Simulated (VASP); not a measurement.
Level of theory: PBE GGA, VASP's PBE PAW potentials (set 64) (plane waves; VASP).

A VASP calculation is set up with these files.

INCAR:
```
SYSTEM = YN
PREC = Accurate; ENCUT = 520; LREAL = F
LASPH = T
EDIFF = 1E-7; NELM = 100; ALGO = Normal
LMAXMIX = 4
ISMEAR = 0; SIGMA = 0.05
GGA = PE
ISIF = 2
LWAVE = F; LCHARG = F
```

### POSCAR
```
YN
3.53630
  0.0000000000   0.7071068667   0.7071068667
  0.7071068667   0.0000000000   0.7071068667
  0.7071068667   0.7071068667   0.0000000000
Y N
1 1
Cartesian
  0.0000000000   0.0000000000   0.0000000000
  0.7071068667   0.7071068667   0.7071068667
```

File KPOINTS:
```
Automatic mesh
0
Gamma
9 9 9
0 0 0
```

POTCAR, in this order: Y_sv N (PBE.64 set). Program: vasp_std.

Output

### OSZICAR
```
       N       E                     dE             d eps       ncg     rms          rms(c)
DAV:   1     0.497643724137E+02    0.49764E+02   -0.86387E+03   848   0.133E+03
DAV:   2    -0.187875286891E+02   -0.68552E+02   -0.63900E+02  1152   0.244E+02
DAV:   3    -0.218220593080E+02   -0.30345E+01   -0.30117E+01  1112   0.451E+01
DAV:   4    -0.219158021650E+02   -0.93743E-01   -0.93698E-01  1108   0.727E+00
DAV:   5    -0.219175862365E+02   -0.17841E-02   -0.17839E-02  1088   0.739E-01    0.273E+01
DAV:   6    -0.184177527014E+02    0.34998E+01   -0.18951E+01  1004   0.299E+01    0.292E+01
DAV:   7    -0.182105678450E+02    0.20718E+00   -0.14617E+00  1032   0.907E+00    0.221E+01
DAV:   8    -0.181957182308E+02    0.14850E-01   -0.34025E-01   992   0.542E+00    0.830E+00
DAV:   9    -0.181804882476E+02    0.15230E-01   -0.57070E-02  1060   0.202E+00    0.719E-01
DAV:  10    -0.181806674951E+02   -0.17925E-03   -0.74652E-04  1012   0.274E-01    0.615E-01
DAV:  11    -0.181809230033E+02   -0.25551E-03   -0.84716E-04  1040   0.318E-01    0.788E-02
DAV:  12    -0.181809185216E+02    0.44817E-05   -0.95463E-05  1052   0.845E-02    0.130E-01
DAV:  13    -0.181809172497E+02    0.12719E-05   -0.56244E-06  1072   0.221E-02    0.317E-02
DAV:  14    -0.181809168507E+02    0.39899E-06   -0.73958E-07  1076   0.799E-03    0.127E-02
DAV:  15    -0.181809165240E+02    0.32668E-06   -0.26088E-07   940   0.520E-03    0.102E-03
DAV:  16    -0.181809164761E+02    0.47901E-07   -0.44166E-09   468   0.722E-04
   1 F= -.18180916E+02 E0= -.18180916E+02  d E =-.142938E-08
```

**OUTCAR**
```
------------------------ aborting loop because EDIFF is reached ----------------------------------------
  FORCE on cell =-STRESS in cart. coord.  units (eV):
  Direction    XX          YY          ZZ          XY          YZ          ZX
  --------------------------------------------------------------------------------------
  Total       -1.6073189     -1.6073189     -1.6073189      0.0000000     -0.0000000     -0.0000000
  in kB      -82.3531413    -82.3531413    -82.3531413      0.0000000     -0.0000000     -0.0000000
  external PRESSURE =     -82.3531413 kB  Pullay stress =       0.0000000 kB
  volume of cell :       31.27
      direct lattice vectors                 reciprocal lattice vectors
     0.000000000  2.500542013  2.500542013    -0.199956648  0.199956648  0.199956648
     2.500542013  0.000000000  2.500542013     0.199956648 -0.199956648  0.199956648
     2.500542013  2.500542013  0.000000000     0.199956648  0.199956648 -0.199956648
 POSITION                                       TOTAL-FORCE (eV/Angst)
 -----------------------------------------------------------------------------------
      0.00000      0.00000      0.00000         0.000000      0.000000      0.000000
      2.50054      2.50054      2.50054        -0.000000     -0.000000     -0.000000
 -----------------------------------------------------------------------------------
    total drift:                                0.000000      0.000000      0.000000
  FREE ENERGIE OF THE ION-ELECTRON SYSTEM (eV)
  ---------------------------------------------------
  free  energy   TOTEN  =       -18.1809164761 eV

  energy  without entropy=      -18.1809164747  energy(sigma->0) =      -18.18091648
```
(Selected blocks of OUTCAR.)

**OUTCAR**
```
 val. band max:        3.7556334618   @ k =   0.0000   0.0000   0.0000

 cond. band min:       4.1069481310   @ k =   0.4444   0.4444   0.0000


 Fermi energy:         3.9288555393

 k-point     1 :       0.0000    0.0000    0.0000
  band No.  band energies     occupation
      1     -37.3782      2.00000
      2     -17.0698      2.00000
      3     -17.0698      2.00000
      4     -17.0698      2.00000
      5      -8.9817      2.00000
      6       3.7556      2.00000
      7       3.7556      2.00000
      8       3.7556      2.00000
      9       6.7850      0.00000
     10       6.7850      0.00000
     11       6.7850      0.00000
     12       7.3069      0.00000

 k-point     2 :       0.1111    0.0000    0.0000
  band No.  band energies     occupation
      1     -37.3681      2.00000
      2     -17.1834      2.00000
      3     -17.0780      2.00000
      4     -17.0780      2.00000
      5      -8.8064      2.00000
      6       3.0210      2.00000
      7       3.3828      2.00000
      8       3.3828      2.00000
      9       6.8550      0.00000
     10       7.0617      0.00000
     11       7.0617      0.00000
     12       8.0227      0.00000

 k-point     3 :       0.2222    0.0000    0.0000
  band No.  band energies     occupation
      1     -37.3424      2.00000
      2     -17.4553      2.00000
      3     -17.0987      2.00000
      4     -17.0987      2.00000
      5      -8.3681      2.00000
      6       1.7252      2.00000
      7       2.6702      2.00000
      8       2.6702      2.00000
      9       7.1182      0.00000
     10       7.7843      0.00000
     11       7.7843      0.00000
     12       9.3761      0.00000

 k-point     4 :       0.3333    0.0000    0.0000
  band No.  band energies     occupation
      1     -37.3130      2.00000
      2     -17.7415      2.00000
      3     -17.1220      2.00000
      4     -17.1220      2.00000
      5      -7.8695      2.00000
      6       0.6024      2.00000
...
```

The compound is YN in the rock salt structure. This cell is one point of a volume scan, at 1.06 of the reference volume.
